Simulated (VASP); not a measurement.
These are revPBE GGA, VASP's PBE PAW potentials (set 64) (plane waves; VASP) values and carry that method's errors.

VASP input:

INCAR:
```
SYSTEM = EuS
PREC = Accurate
ENCUT = 520
EDIFF = 1E-7
NELM = 100
ALGO = Normal
LREAL = .FALSE.
LASPH = .TRUE.
ISMEAR = 0
SIGMA = 0.05
GGA = RE
LMAXMIX = 6
LWAVE = .FALSE.
LCHARG = .FALSE.
ISIF = 2
```

File KPOINTS:
```
Automatic mesh
0
Gamma
8 8 8
0 0 0
```

### POSCAR
```
EuS
4.1099630
  0.0000000000   0.7071067177   0.7071067177
  0.7071067177   0.0000000000   0.7071067177
  0.7071067177   0.7071067177   0.0000000000
Eu S
1 1
direct
  0.0000000000   0.0000000000   0.0000000000
  0.5000000000   0.5000000000   0.5000000000
```

POTCAR, in this order: Eu_2 S (PBE.64 set). Program: vasp_std.

The resulting files:

OUTCAR:
```
 ion  position               nearest neighbor table
   1  0.000  0.000  0.000-   2 2.91   2 2.91   2 2.91   2 2.91   2 2.91   2 2.91
   2  0.500  0.500  0.500-   1 2.91   1 2.91   1 2.91   1 2.91   1 2.91   1 2.91
  LATTYP: Found a face centered cubic cell.
 ALAT       =     5.8123648934
 Subroutine PRICEL returns:
 Original cell was already a primitive cell.
 Subroutine GETGRP returns: Found 48 space group operations
The static configuration has the point symmetry O_h .
The dynamic configuration has the point symmetry O_h .
 Subroutine INISYM returns: Found 48 space group operations
 Subroutine IBZKPT returns following result:
 Found     29 irreducible k-points:

 Following reciprocal coordinates:
            Coordinates               Weight
  0.000000  0.000000  0.000000      1.000000
  0.125000  0.000000  0.000000      8.000000
  0.250000  0.000000  0.000000      8.000000
  0.375000  0.000000  0.000000      8.000000
  0.500000  0.000000  0.000000      4.000000
  0.125000  0.125000  0.000000      6.000000
  0.250000  0.125000  0.000000     24.000000
  0.375000  0.125000  0.000000     24.000000
  0.500000  0.125000  0.000000     24.000000
 -0.375000  0.125000  0.000000     24.000000
 -0.250000  0.125000  0.000000     24.000000
 -0.125000  0.125000  0.000000     12.000000
  0.250000  0.250000  0.000000      6.000000
  0.375000  0.250000  0.000000     24.000000
  0.500000  0.250000  0.000000     24.000000
 -0.375000  0.250000  0.000000     24.000000
 -0.250000  0.250000  0.000000     12.000000
  0.375000  0.375000  0.000000      6.000000
  0.500000  0.375000  0.000000     24.000000
 -0.375000  0.375000  0.000000     12.000000
  0.500000  0.500000  0.000000      3.000000
  0.375000  0.250000  0.125000     24.000000
  0.500000  0.250000  0.125000     48.000000
 -0.375000  0.250000  0.125000     24.000000
...
```

### OSZICAR
```
       N       E                     dE             d eps       ncg     rms          rms(c)
DAV:   1     0.701004207347E+02    0.70100E+02   -0.58336E+03   670   0.112E+03
DAV:   2    -0.405252542216E+01   -0.74153E+02   -0.69775E+02   947   0.291E+02
DAV:   3    -0.101735100744E+02   -0.61210E+01   -0.59651E+01  1018   0.696E+01
DAV:   4    -0.102718282944E+02   -0.98318E-01   -0.98136E-01  1043   0.749E+00
DAV:   5    -0.102735153783E+02   -0.16871E-02   -0.16859E-02   960   0.917E-01    0.149E+01
DAV:   6    -0.999691986073E+01    0.27660E+00   -0.83079E-01  1020   0.568E+00    0.103E+01
DAV:   7    -0.100234506633E+02   -0.26531E-01   -0.20408E-01  1081   0.315E+00    0.296E+00
DAV:   8    -0.100267971954E+02   -0.33465E-02   -0.29740E-02  1006   0.121E+00    0.127E-01
DAV:   9    -0.100274066215E+02   -0.60943E-03   -0.92926E-04   854   0.270E-01    0.124E-01
DAV:  10    -0.100280054571E+02   -0.59884E-03   -0.92954E-04   787   0.232E-01    0.827E-02
DAV:  11    -0.100280047452E+02    0.71192E-06   -0.72208E-05   979   0.731E-02    0.199E-02
DAV:  12    -0.100280062071E+02   -0.14619E-05   -0.57588E-06   902   0.187E-02    0.204E-02
DAV:  13    -0.100280068436E+02   -0.63645E-06   -0.13083E-06   832   0.103E-02    0.420E-03
DAV:  14    -0.100280069195E+02   -0.75952E-07   -0.26543E-07   955   0.373E-03
   1 F= -.10028007E+02 E0= -.10028007E+02  d E =-.401252E-17
```

File OUTCAR:
```
------------------------ aborting loop because EDIFF is reached ----------------------------------------
  FORCE on cell =-STRESS in cart. coord.  units (eV):
  Direction    XX          YY          ZZ          XY          YZ          ZX
  --------------------------------------------------------------------------------------
  Total        1.1448795      1.1448795      1.1448795      0.0000000      0.0000000     -0.0000000
  in kB       37.3655826     37.3655826     37.3655826      0.0000000      0.0000000     -0.0000000
  external PRESSURE =      37.3655826 kB  Pullay stress =       0.0000000 kB
  volume of cell :       49.09
      direct lattice vectors                 reciprocal lattice vectors
     0.000000000  2.906182447  2.906182447    -0.172047010  0.172047010  0.172047010
     2.906182447  0.000000000  2.906182447     0.172047010 -0.172047010  0.172047010
     2.906182447  2.906182447  0.000000000     0.172047010  0.172047010 -0.172047010
  FREE ENERGIE OF THE ION-ELECTRON SYSTEM (eV)
  ---------------------------------------------------
  free  energy   TOTEN  =       -10.0280069195 eV

  energy  without entropy=      -10.0280069195  energy(sigma->0) =      -10.02800692
```
(Selected blocks of OUTCAR.)

The 4f electrons are frozen in the core of the lanthanide potential, so 4f levels, which can set the real gap, and their magnetism are missing.

The compound is EuS in the rock salt structure. This cell is one point of a volume scan, at 0.94 of the reference volume.
